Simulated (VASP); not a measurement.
VASP runs on Hf (atoms displaced from the space group 194 structure) share one base input (PBE GGA, plane waves, VASP's PBE PAW potentials (set 64)) and change the settings named in each case.

**INCAR**
```
# general
SYSTEM =Hf
PREC   =Accurate
ENCUT  =300
LREAL  =.FALSE.   # projection in real space or not
LASPH  =.TRUE.

# electronic loop
EDIFF  =1E-6
NELM   =100   # most electronic steps
ALGO   =Normal   # blocked Davidson
LMAXMIX=6   # l cut-off of mixed one-centre charges

# smearing
ISMEAR =-1   # Fermi-Dirac
SIGMA  =0.05   # width (eV)

# functional
GGA    =PE   # PBE

# ions
ISIF   =2

# output
LWAVE  =.FALSE.
LCHARG =.FALSE.
```

**KPOINTS**
```
K-points
0
Gamma
 7 7 2
0 0 0
```

POSCAR:
```
Hf
3.1821620
  1.0000000000   0.0000000000   0.0000000000
 -0.5000000000   0.8660253626   0.0000000000
  0.0000000000   0.0000000000   3.2175068397
Hf
4
Direct
  0.0108580000   0.0023110000  -0.0074750000
  0.0008100000   0.0024220000   0.4974680000
  0.3377790000   0.6702200000   0.2543280000
  0.6505540000   0.3250470000   0.7556790000
```

POTCAR, in this order: Hf_pv (PBE.64 set). Program: vasp_std.

```tsv
change	E(σ→0) (eV/atom)	pressure (GPa)	largest force (eV/Å)	−TS (eV)
base run	-9.8693	0.63	0.549	-0.0279
GGA removed, POTCAR Hf_pv (LDA.64 set)	-10.6021	…	…	…
GGA_COMPAT = .FALSE., LNONCOLLINEAR = .TRUE., LSORBIT = .TRUE., MAGMOM = 0.0 0.0 0.0 0.0 0.0 0.0 0.0 0.0 0.0 0.0 0.0 0.0, program vasp_ncl	-10.5494	0.31	0.545	-0.0279
KPOINTS 4×4×1 Γ-centred mesh	-9.7899	0.09	0.327	-0.0762
```

Problem. Complete the blanks.

Solution. 
- GGA removed, POTCAR Hf_pv (LDA.64 set), pressure (GPa): -7.22
- GGA removed, POTCAR Hf_pv (LDA.64 set), largest force (eV/Å): 0.416
- GGA removed, POTCAR Hf_pv (LDA.64 set), −TS (eV): -0.0285

Energies of different potentials or functionals have different zeros.  Unless said otherwise, spin-orbit coupling is left out, though it shifts the bands of the heavy elements here. At 300 eV the pressure can carry a Pulay error. The 7×7×2 mesh is coarse for a metal and isn't compared with a denser one here, so forces, pressures and −TS may not be converged: going to 4×4×1 changes the largest force more than the change of functional does.

Left out are runs that ran out of time, are held back, or changed the cell or the kind of run, fixed moments of cells without a moment, rows past the twelfth, gaps on odd meshes, pressures of charged cells and columns that move by less than the noise.

The structure was generated: Hf was put into an ordered model structure, which need not be its known phase. The cell was not relaxed at this level, its atoms were moved at random. VASP warned that the highest band is occupied, so more bands are needed.
